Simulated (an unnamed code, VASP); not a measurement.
## Cross-check of Al26N27 (V_Al) between VASP and the unnamed code

Wanted: the spread between two codes on one cell, functional and k mesh. Of the first pair: The structure shown is the start of the unnamed-code relaxation below; VASP solves that cell, so the two are compared at the walk's first step.

Calculated with the unnamed code; plane waves, with VASP 6.6.1 beside it; r2SCAN.

### Step 1. Starting point

The cell holds 53 atoms: 26 Al and 27 N. Its edges and angles: a = 9.408 Å, b = 9.408 Å, c = 9.408 Å, α = 60.0°, β = 60.0°, γ = 60.0°. It derives from AlN (AlN (F-43m)). Nearest the centre at fractional (0.333, 0.667, 0.667): N44 at 1.87 Å, N43 at 1.95 Å, N41 at 1.96 Å, N35 at 1.96 Å, Al16 at 3.09 Å, Al11 at 3.10 Å, Al9 at 3.13 Å, Al3 at 3.14 Å. The cell carries charge −2.

Coordinates:

```
Al N
1.0
     0.00000    6.65250    6.65250
     6.65250    0.00000    6.65250
     6.65250    6.65250    0.00000
Al N
26 27
Direct
  0.00454 0.00268 0.99524
  0.99965 0.99805 0.33948
  0.00370 0.00361 0.66426
  0.99447 0.33837 0.00069
  0.99842 0.32902 0.33928
  0.00017 0.33371 0.66109
  0.99781 0.66686 0.00598
  0.99545 0.67252 0.33328
  0.00344 0.66787 0.66032
  0.33669 0.00321 0.99931
  0.33067 0.99883 0.33976
  0.33353 0.00502 0.66109
  0.32944 0.33000 0.00216
  0.33604 0.33197 0.32785
  0.33342 0.32723 0.66894
  0.33046 0.66864 0.99576
  0.33298 0.66277 0.33145
  0.66852 0.00395 0.99389
  0.67001 0.00247 0.33378
  0.66195 0.00443 0.66411
  0.67248 0.33245 0.99974
  0.66128 0.33692 0.33169
  0.66536 0.32778 0.67061
  0.66267 0.66318 0.00416
  0.66707 0.67240 0.32875
  0.67286 0.66274 0.66529
  0.08354 0.08859 0.08324
  0.08583 0.08723 0.41077
  0.07690 0.08561 0.75126
  0.08413 0.41196 0.08169
  0.07684 0.41883 0.41846
  0.07706 0.41961 0.75289
  0.07740 0.75326 0.08280
  0.08293 0.75552 0.41663
  0.07804 0.74850 0.75213
  0.41121 0.08263 0.08832
  0.41978 0.08727 0.41135
  0.41477 0.08093 0.75650
  0.42164 0.41132 0.08477
  0.41204 0.41854 0.42177
  0.42009 0.41180 0.75389
  0.41819 0.74656 0.07979
  0.42057 0.75360 0.41276
  0.41511 0.74955 0.74591
  0.74919 0.08870 0.08394
  0.74937 0.08055 0.42298
  0.74424 0.08470 0.74977
  0.74983 0.41301 0.08101
  0.75498 0.41272 0.41894
  0.75645 0.41528 0.74721
  0.75257 0.75470 0.08055
  0.74745 0.74642 0.42276
  0.75400 0.75089 0.75127
```

### Step 2. The unnamed code: relaxation, r2SCAN

The unnamed code runs on its PAW soft_1 files.

The two programs are compared at the cell with which this relaxation starts, whose forces are those of its first step.

File input.yaml:

```yaml
crystal:
  lattice:
    - [0.0, 2.2175009, 2.2175009]
    - [2.2175009, 0.0, 2.2175009]
    - [2.2175009, 2.2175009, 0.0]
  atoms:
    - { symbol: Al, position: [0.0, 0.0, 0.0] }
    - { symbol: "N", position: [0.25, 0.25, 0.25] }
  supercell: [3, 3, 3]
  defects: [{ vacancy: 34 }]
total_charge: -2
basis:
  ecutwfc: 500
  xc_grid: 2
hamiltonian:
  xc: r2scan
  pseudopotentials: { kind: paw, paw: { folder: soft_1 } }
kpoints:
  mp_grid: { grid: [1, 1, 1], shift: [0.25, 0.25, 0.25] }
magnetization:
  spin_polarized: true
  initial_magnetization: 3
  spin_locking: { lock_magnetization: hard }
scf:
  occupations: { method: fixed }
  max_iter: 80
output:
  forces: true
  charged_corrections: { epsilon: 4.64, static_epsilon: 8.51 }
relax:
  f_tol: 0.02
  max_steps: 80
  random_displacement: { amplitude: 0.05, seed: 6155 }
checkpoint:
  write: "../qm2_M3.relax.run"
  compress: false
  write_wavefunctions: true
  write_every: 100000
```

Run with:

```bash
> dft run input.yaml --threads 8 --pin off --max-ram 15073MiB --backend cpu --events-out ev --progress --plain --runs-dir out
```

Numbers of over 12 decimals in the logs are rounded to 6 here.

Output:

```text
Warning: This run holds its total moment fixed (magnetization.spin_locking.lock_magnetization: hard) and mixes its density by anderson or broyden (scf.mixing.algorithm, typed or taken by auto). Slabs with a fixed moment have converged under broyden above another state at the same moment, at the default mixing steps and at smaller ones, and under scf.lower_state_search: standard, light or off a state that such a mixer [...]
Engine: dft, x86_64-unknown-linux-gnu
Pseudopotentials: kind: paw
Pseudopotential: Al, paw, valence charge 3, recommended cutoff 500 eV (meta_gga), soft_1/Al.paw
Pseudopotential: N, paw, valence charge 5, recommended cutoff 500 eV (meta_gga), soft_1/N.paw
Functional definition: r2SCAN
  parameter k0 = 0.174
  parameter k1 = 0.065
  parameter a1 = 4.9479
  exchange = r2scan_x(k0 = k0, k1 = k1, a1 = a1)
  correlation = r2scan_c
Crystal: 53 atoms, lattice volume = 588.824 Å³
Basis set: ecut = 500 eV, 15065 PW (Γ), exchange–correlation on 144×144×144 points (8 copies of the dense FFT grid, shifted against one another)
Bands: 162, of which v1, the nominal top of the filled ones, is band 108 counted from 1 (107 counted from 0)
Symmetry: 1 space group operations
k-points: 1
Non-local potential: Al, projectors of the file, l = 0: 2, l = 1: 2, l = 2: 1
Non-local potential: N, projectors of the file, l = 0: 2, l = 1: 2, l = 2: 1
PAW form: soft (Blöchl's): semilocal exchange-correlation on the pseudo side does not see the compensation charge
PAW frozen core: Al, regenerated for the run's functional (the file was generated under x = pbe(κ = 0.804, μ = 0.219515), c = pbe(β = 0.066725))
PAW frozen core: N, regenerated for the run's functional (the file was generated under x = pbe(κ = 0.804, μ = 0.219515), c = pbe(β = 0.066725))
PAW one-centre angular grid: Al, 302 points (default); XC on 160 Gauss nodes
PAW one-centre angular grid: N, 302 points (default); XC on 160 Gauss nodes
Initial density: superposition of atomic densities (chi_scale 0.1, normalization cell, long waves kept (reshape's long-wave potential 0.13 eV rms))
Starting moments: Σ|m| = 3 μB on 53 of 53 sites
Initial wavefunctions: pseudopotential atomic-orbital guess
Functional: x = r2scan, c = r2scan; τ floored in thin density (d = 2e-4 eV/Å³)
SCF iter   1: F=—  HF=-24514.535972 eV  |F-HF|=—  |Δ(HF+E_count)|=         —  Δρ=6.04e-2 (↑5.88e-2 ↓6.04e-2)  dr2=1.02e2  dr2_τ=3.09e0  dr2_m=7.81e-1  M=3.000 μB ∫|m|=3.005 μB  β_m=1.20  ethr=3.10e-3  ⟨swp⟩=5.0  Hψ=1074  notcnv=0  defer=100
preconditioner: auto → Resta (q_TF=auto, 2.307 Å⁻¹)  ε∞=3.4  [insulator: Δε(μ)=0.040 eV  Ē_g=14.546 eV  n_scr=112 (ndim 8)  ℏωp=22.4 eV  f_vac=0.000  ε∞_Penn≈3.4]
spin=Collinear: Resta preconditioning applied to the charge; magnetization (m = ρ↑ − ρ↓) channel mixes plain (no charge-response kernel on spin).
SCF iter   2: F=—  HF=-24496.676931 eV  |F-HF|=—  |Δ(HF+E_count)|=    1.79e1  Δρ=3.15e-2 (↑3.15e-2 ↓3.15e-2)  dr2=2.85e1  dr2_τ=2.29e-1  dr2_m=3.85e-2  M=3.000 μB ∫|m|=3.148 μB  β_m=1.20  ethr=3.10e-3  ⟨swp⟩=3.0  Hψ=571  notcnv=0  defer=104  κ⁻¹=1.0e0(r=1)
SCF iter   3: F=—  HF=-24494.474883 eV  |F-HF|=—  |Δ(HF+E_count)|=    2.20e0  Δρ=1.89e-2 (↑1.72e-2 ↓1.89e-2)  dr2=5.13e0  dr2_τ=5.75e-2  dr2_m=1.01e-1  M=3.000 μB ∫|m|=3.313 μB  β_m=1.20  ethr=3.10e-3  ⟨swp⟩=2.5  Hψ=506  notcnv=0  defer=102  κ⁻¹=7.8e-2(r=2)
SCF iter   4: F=—  HF=-24494.893606 eV  |F-HF|=—  |Δ(HF+E_count)|=   4.19e-1  Δρ=1.30e-2 (↑1.23e-2 ↓1.30e-2)  dr2=2.47e0  dr2_τ=2.71e-2  dr2_m=2.15e-2  M=3.000 μB ∫|m|=3.305 μB  β_m=1.20  ethr=2.39e-3  ⟨swp⟩=2.0  Hψ=457  notcnv=0  defer=105  κ⁻¹=1.6e-2(r=3)
SCF iter   5: F=—  HF=-24494.995653 eV  |F-HF|=—  |Δ(HF+E_count)|=   1.02e-1  Δρ=1.20e-2 (↑6.14e-3 ↓1.20e-2)  dr2=1.83e0  dr2_τ=1.88e-2  dr2_m=1.30e-1  M=3.000 μB ∫|m|=3.341 μB  β_m=1.20  ethr=1.15e-3  ⟨swp⟩=2.0  Hψ=454  notcnv=0  defer=104  κ⁻¹=2.3e-3(r=4)
SCF iter   6: F=—  HF=-24494.991725 eV  |F-HF|=—  |Δ(HF+E_count)|=   3.93e-3  Δρ=9.75e-3 (↑6.13e-3 ↓9.75e-3)  dr2=1.36e0  dr2_τ=1.09e-2  dr2_m=5.79e-2  M=3.000 μB ∫|m|=3.311 μB  β_m=1.20  ethr=8.51e-4  ⟨swp⟩=2.0  Hψ=372  notcnv=0  defer=99  κ⁻¹=7.6e-4(r=5)
SCF iter   7: F=—  HF=-24495.070154 eV  |F-HF|=—  |Δ(HF+E_count)|=   7.84e-2  Δρ=1.75e-2 (↑3.58e-3 ↓1.75e-2)  dr2=2.89e0  dr2_τ=5.63e-2  dr2_m=4.45e-1  M=3.000 μB ∫|m|=3.399 μB  β_m=1.20  ethr=6.33e-4  ⟨swp⟩=2.5  Hψ=455  notcnv=0  defer=104  κ⁻¹=3.3e-4(r=6)
[...]
atom  44  Al     0.00166408     0.00000993    -0.00020710
  atom  45  N      0.00232791    -0.00146664    -0.00051959
  atom  46  Al    -0.00011862     0.00010161     0.00193959
  atom  47  N      0.00328872    -0.00064982    -0.00189014
  atom  48  Al     0.00142586     0.00131575     0.00145759
  atom  49  N     -0.00038773    -0.00104280     0.00016094
  atom  50  Al    -0.00140049    -0.00097869    -0.00344409
  atom  51  N      0.00186031     0.00072368     0.00066417
  atom  52  Al    -0.00433149     0.00114573     0.00085343
  atom  53  N      0.00105129    -0.00094421     0.00015109
  max |Σ_I F_I| component: 5.51e-3 eV/Å
--- Charged-cell corrections in eV (Makov–Payne, q = -2.000 e, ε = 8.510) ---
  F (periodic)     = -24497.880227  (uncorrected; the corrections below are reported, never added to it)
  E_corr1          = +1.166174  (monopole, q²α_M/2εL)
  F Makov-Payne    = -24496.714053  (F + E_corr1; no measured alignment; for a localised charge, not one spread in a band: unchecked)
  no potential alignment in this run, which stands beside a crystal: run the host's input off dft write-host-input, and read the two finished runs by dft place-levels (neither reads a slab, a wire or a sheet, whose cell leaves a vacuum)
--- Band table (eV) ---
  k-point 0 ↑: bands = [... 104 lower, 5.8199, 5.9988, 6.3648, 7.0447, 9.6815, 10.9007, 11.0384, 11.0924, ... 50 higher]
  k-point 0 ↓: bands = [... 104 lower, 6.0764, 7.3480, 7.8584, 8.1833, 10.8998, 10.9950, 11.1004, 11.1200, ... 50 higher]
--- Relaxed structure (9 steps of the walk, 9 accepted, 0 SCFs on fresh bases) ---
  F+E_penalty+E_count = -24497.88022724 eV   max|allowed force component| = 4.481e-3 eV/Å
  atoms:
    - { symbol: Al, position: [0.00129981, -0.000532341, -0.000473641] }
    - { symbol: N, position: [0.082783, 0.084633, 0.083311] }
    - { symbol: Al, position: [0.00135946, -0.0004418, 0.332730] }
    - { symbol: N, position: [0.087435, 0.081054, 0.411658] }
    - { symbol: Al, position: [-0.00614274, 0.019198, 0.660369] }
    - { symbol: N, position: [0.086990, 0.080921, 0.754171] }
    - { symbol: Al, position: [0.000711617, 0.334831, -0.00126697] }
    - { symbol: N, position: [0.083347, 0.417457, 0.085116] }
    - { symbol: Al, position: [-0.00444656, 0.329660, 0.346597] }
    - { symbol: N, position: [0.087704, 0.421831, 0.411975] }
    - { symbol: Al, position: [-0.00460758, 0.329508, 0.661957] }
    - { symbol: N, position: [0.083160, 0.417248, 0.748230] }
    - { symbol: Al, position: [2.669200462324106e-5, 0.666783, 0.00224161] }
    - { symbol: N, position: [0.082764, 0.750849, 0.084438] }
    - { symbol: Al, position: [0.000339674, 0.667968, 0.332444] }
    - { symbol: N, position: [0.082677, 0.750801, 0.416285] }
    - { symbol: Al, position: [-0.00196581, 0.666998, 0.664932] }
    - { symbol: N, position: [0.042990, 0.770080, 0.760040] }
    - { symbol: Al, position: [0.334184, -0.0007792, -0.00100273] }
    - { symbol: N, position: [0.415878, 0.084599, 0.083160] }
    - { symbol: Al, position: [0.333618, -0.00306154, 0.334790] }
    - { symbol: N, position: [0.415892, 0.084661, 0.416546] }
    - { symbol: Al, position: [0.335055, -0.00702842, 0.670169] }
    - { symbol: N, position: [0.415643, 0.084960, 0.749321] }
    - { symbol: Al, position: [0.332671, 0.334143, 0.002234] }
    - { symbol: N, position: [0.416731, 0.416897, 0.084433] }
    - { symbol: Al, position: [0.333847, 0.334469, 0.332433] }
    - { symbol: N, position: [0.416691, 0.416793, 0.416284] }
    - { symbol: Al, position: [0.332913, 0.332125, 0.664928] }
    - { symbol: N, position: [0.435985, 0.377098, 0.760040] }
    - { symbol: Al, position: [0.335429, 0.669560, -0.00583738] }
    - { symbol: N, position: [0.415735, 0.749838, 0.084240] }
    - { symbol: Al, position: [0.333751, 0.667873, 0.332551] }
    - { symbol: N, position: [0.425337, 0.759440, 0.387464] }
    - { symbol: N, position: [0.424502, 0.758618, 0.759816] }
    - { symbol: Al, position: [0.664534, -0.00137565, 0.00117756] }
    - { symbol: N, position: [0.749698, 0.083824, 0.083426] }
    - { symbol: Al, position: [0.665257, -0.000634537, 0.334211] }
    - { symbol: N, position: [0.749913, 0.084024, 0.416917] }
    - { symbol: Al, position: [0.664039, -0.00188219, 0.669133] }
    - { symbol: N, position: [0.744578, 0.078667, 0.755426] }
    - { symbol: Al, position: [0.665347, 0.335429, -0.000488654] }
    - { symbol: N, position: [0.750519, 0.416905, 0.083310] }
    - { symbol: Al, position: [0.665456, 0.335472, 0.332726] }
    - { symbol: N, position: [0.746957, 0.421546, 0.411643] }
    - { symbol: Al, position: [0.685116, 0.327938, 0.660363] }
    - { symbol: N, position: [0.746824, 0.421110, 0.754158] }
    - { symbol: Al, position: [0.665103, 0.668296, -0.00101395] }
    - { symbol: N, position: [0.750498, 0.749980, 0.083165] }
    - { symbol: Al, position: [0.662837, 0.667747, 0.334787] }
    - { symbol: N, position: [0.750544, 0.750003, 0.416549] }
    - { symbol: Al, position: [0.658855, 0.669164, 0.670177] }
    - { symbol: N, position: [0.750871, 0.749731, 0.749323] }
```

The job ended after 2.1 min (8 threads of AMD EPYC 7R43 (Zen 3), shared host; peak memory 1.9 GiB).

Reading the cycles: dr2 is the Hartree energy of the density residual (eV), the measure of convergence; HF is the Harris–Foulkes estimate of the energy, which meets the free energy F at convergence.

### Step 3. VASP: single point, r2SCAN, start cell, pair 1

The same cell, functional and mesh now go to VASP, with its own data sets.

Lines of VASP's logs that name or quote its potential files are left out.

File INCAR:

```
SYSTEM = Al26N27
PREC = Accurate
ENCUT = 580
EDIFF = 1E-06
NELM = 200
ISMEAR = 0
SIGMA = 0.01
LREAL = Auto
ALGO = Normal
METAGGA = R2SCAN
LASPH = .TRUE.
NELECT = 215
NBANDS = 144
ISPIN = 2
MAGMOM = 0 0 0.01 0 0.01 0.01 -0 0 -0 -0 0 0 -0 0 -0 0 -0 0 0 0 0 0 0.01 -0 0 0 0 0.03 0.03 -0 0.03 -0 0 0 0.52 0.06 -0 0.03 0 0 0.52 0.01 0.25 0.03 -0 -0 0.11 0 0.03 0.03 0.06 -0 0.03
LORBIT = 11
LWAVE = .FALSE.
LCHARG = .FALSE.
ISIF = 2
ISYM = 0
NUPDOWN = 3
GGA_COMPAT = .FALSE.
LMIXTAU = .TRUE.
NCORE = 2
```

File POSCAR:

```
Al26N27
1.0
    0.0000000000      6.6525027110      6.6525027110
    6.6525027110      0.0000000000      6.6525027110
    6.6525027110      6.6525027110      0.0000000000
Al N
26 27
Direct
    0.0045397952      0.0026807956      0.9952440455
    0.9996516349      0.9980471259      0.3394792303
    0.0036969545      0.0036079655      0.6642638405
    0.9944686231      0.3383703243      0.0006945506
    0.9984172874      0.3290166265      0.3392787794
    0.0001724163      0.3337148584      0.6610905987
    0.9978105233      0.6668561732      0.0059829363
    0.9954470518      0.6725150961      0.3332845692
    0.0034407352      0.6678688748      0.6603184833
    0.3366917080      0.0032057860      0.9993054494
    0.3306668326      0.9988254045      0.3397607033
    0.3335298152      0.0050238236      0.6610912000
    0.3294441348      0.3300021203      0.0021612919
    0.3360420277      0.3319656670      0.3278470667
    0.3334209088      0.3272269993      0.6689400506
    0.3304643524      0.6686435456      0.9957581378
    0.3329797967      0.6627704176      0.3314486436
    0.6685202837      0.0039547522      0.9938907203
    0.6700051385      0.0024677931      0.3337766396
    0.6619488471      0.0044305882      0.6641120931
    0.6724829278      0.3324463884      0.9997403233
    0.6612776711      0.3369171870      0.3316889291
    0.6653645541      0.3277846842      0.6706113013
    0.6626682756      0.6631807143      0.0041562554
    0.6670671464      0.6724019808      0.3287469536
    0.6728627848      0.6627420824      0.6652902963
    0.0835357796      0.0885931244      0.0832351408
    0.0858276238      0.0872338615      0.4107666872
    0.0769027871      0.0856142455      0.7512605732
    0.0841262340      0.4119559388      0.0816870017
    0.0768403295      0.4188346283      0.4184568757
    0.0770643805      0.4196074953      0.7528894339
    0.0773967366      0.7532637291      0.0827959076
    0.0829349530      0.7555216763      0.4166268126
    0.0780434857      0.7485015364      0.7521251351
    0.4112125344      0.0826307818      0.0883215724
    0.4197760033      0.0872737713      0.4113466945
    0.4147748028      0.0809296175      0.7565013828
    0.4216362055      0.4113161796      0.0847671958
    0.4120414706      0.4185423323      0.4217696891
    0.4200852102      0.4118026131      0.7538928157
    0.4181897582      0.7465646713      0.0797871903
    0.4205716437      0.7536049541      0.4127616507
    0.4151085869      0.7495530955      0.7459107069
    0.7491912768      0.0886984982      0.0839420928
    0.7493717352      0.0805505121      0.4229837434
    0.7442384040      0.0847031598      0.7497697057
    0.7498336666      0.4130148636      0.0810092868
    0.7549787228      0.4127224173      0.4189432340
    0.7564511010      0.4152769446      0.7472114204
    0.7525654205      0.7546986026      0.0805521656
    0.7474483989      0.7464214170      0.4227635256
    0.7540023233      0.7508949214      0.7512714714
```

File KPOINTS:

```
Points of the shifted mesh
1
Reciprocal
 0.2500000000  0.2500000000  0.2500000000 1
```

PAW data sets: Al and N (PBE family, release 64).

Run with:

```bash
> mpirun -np 8 vasp_std
```

Output:

```text
[banner, memory and clock lines left out]
running    8 mpi-ranks, on    1 nodes
[...]
|                                                                             |
|               ----> ADVICE to this user running VASP <----                  |
|                                                                             |
|     You enforced a specific xc type in the INCAR file but a different       |
|     [... a line on the potential file left out ...]
|     I HOPE YOU KNOW WHAT YOU ARE DOING!                                     |
|                                                                             |

 LDA part: xc-table for (None), standard interpolation
 POSCAR, INCAR and KPOINTS ok, starting setup
[...]
entering main loop
       N       E                     dE             d eps       ncg     rms          rms(c)
DAV:   1     0.879997058076E+03    0.88000E+03   -0.10900E+05   576   0.151E+03
DAV:   2    -0.480182691873E+03   -0.13602E+04   -0.12911E+04   720   0.296E+02
DAV:   3    -0.595765487014E+03   -0.11558E+03   -0.11427E+03   672   0.937E+01
DAV:   4    -0.597866989907E+03   -0.21015E+01   -0.20949E+01   688   0.132E+01
DAV:   5    -0.597909010847E+03   -0.42021E-01   -0.41993E-01   704   0.179E+00BRMIX: very serious problems
 the old and the new charge density differ
 old charge density:   213.00000 new  215.00000
    0.451E+01
DAV:   6    -0.497914380567E+03    0.99995E+02   -0.23745E+02   656   0.342E+01    0.199E+01
DAV:   7    -0.477014927885E+03    0.20899E+02   -0.11096E+01   640   0.101E+01    0.130E+01
DAV:   8    -0.478625027368E+03   -0.16101E+01   -0.12746E+01   688   0.111E+01    0.895E+00
DAV:   9    -0.478410807635E+03    0.21422E+00   -0.27840E+00   664   0.548E+00    0.612E+00
[...]
DAV:  25    -0.480661821618E+03   -0.19875E-05   -0.19171E-05   688   0.115E-02    0.101E-02
DAV:  26    -0.480661825281E+03   -0.36628E-05   -0.60221E-06   584   0.722E-03    0.419E-03
DAV:  27    -0.480661826167E+03   -0.88623E-06   -0.12816E-06   432   0.365E-03
   1 F= -.48066183E+03 E0= -.48066183E+03  d E =-.364047E-12  mag=     3.0000
```

Parts of OUTCAR (step 3):

```text
  FREE ENERGIE OF THE ION-ELECTRON SYSTEM (eV)
  ---------------------------------------------------
  free  energy   TOTEN  =      -480.6618261674 eV

  energy  without entropy=     -480.6618261674  energy(sigma->0) =     -480.66182617

 magnetization (x)
# of ion       s       p       d       tot
------------------------------------------
    1        0.002   0.003   0.000   0.005
    2        0.001   0.002   0.000   0.004
    3       -0.002  -0.001   0.000  -0.003
    4        0.003   0.002   0.000   0.005
    5        0.002   0.003   0.000   0.005
    6        0.000   0.003   0.000   0.003
    7       -0.002  -0.000   0.000  -0.002
    8        0.002   0.003   0.000   0.005
    9       -0.001  -0.002   0.000  -0.003
   10        0.002   0.003   0.000   0.005
   11        0.000  -0.000   0.000  -0.000
   12        0.001   0.003   0.000   0.004
   13       -0.001   0.001   0.000  -0.001
[...]
--------------------------------------------------
tot          0.225   1.488   0.000   1.713
```

The run ends at a pressure of -2.02 GPa, with forces up to 2.8 eV/Å.

### Step 4. Side by side

Known differences besides the potentials themselves: VASP starts from the moments at which the unnamed code ended; VASP keeps PBE cores, the unnamed code makes them for the functional; fixed occupations in the unnamed code, narrow Gaussian smearing in VASP; the cutoff is 500 eV in the unnamed code and 580 eV in VASP (PREC = Accurate, projectors in real space). Total energies have different zeros and are not compared.

Forces on 10 of the 53 atoms, those with the largest forces and the largest differences (eV/Å; atoms numbered as in POSCAR):

```csv
atom,"unnamed code x, y, z","VASP x, y, z"
Al12,"-0.823, 1.165, -1.466","-0.831, 1.178, -1.478"
Al22,"0.824, 0.367, 0.774","0.851, 0.330, 0.816"
Al23,"1.032, -1.016, 1.209","1.029, -1.023, 1.227"
Al24,"0.056, 0.133, 0.543","0.073, 0.181, 0.490"
Al25,"-0.142, 0.769, -1.514","-0.184, 0.770, -1.546"
Al26,"1.462, -1.078, -1.709","1.475, -1.079, -1.734"
N35,"1.582, -1.222, -0.586","1.599, -1.220, -0.597"
N41,"-1.560, 0.677, -1.957","-1.568, 0.681, -1.959"
N43,"-1.042, -1.738, 0.530","-1.027, -1.767, 0.531"
N44,"1.629, 1.213, 1.909","1.638, 1.220, 1.908"
```

The forces differ by 14 meV/Å r.m.s., which is 1.9 % of the r.m.s. force of 0.774 eV/Å (both taken over all components). Moments aren't recorded for both runs of this pair, so they may hold unlike magnetic states. The cell carries a charge of -2 e against a uniform background, so its pressure also hangs on how the neutralising background is counted, and in a defect's cell a gap may be the spacing between its levels.

### Step 5. The unnamed code: relaxation, r2SCAN

This run makes the geometry at which the two programs are then compared.

The structure compared here is the end of the unnamed-code relaxation.

This is the run of step 2 again, met here at its other cell.

(Part 1 of 2 ends here.)

[Lines on the potential files, build, host, timing and source positions are cut from VASP's logs without a mark.]

[Logs are printed without paths, hosts, clocks, repeated set-up lines and the standing remarks that a program may print on its own settings, such as how far it seeks lower states.]

[Hosts, paths, dates, database ids (printed as entryN), source tags and the programs' standing remarks are cut or masked in the printed files.]

[VASP runs that did not converge can be left out without a line of their own.]
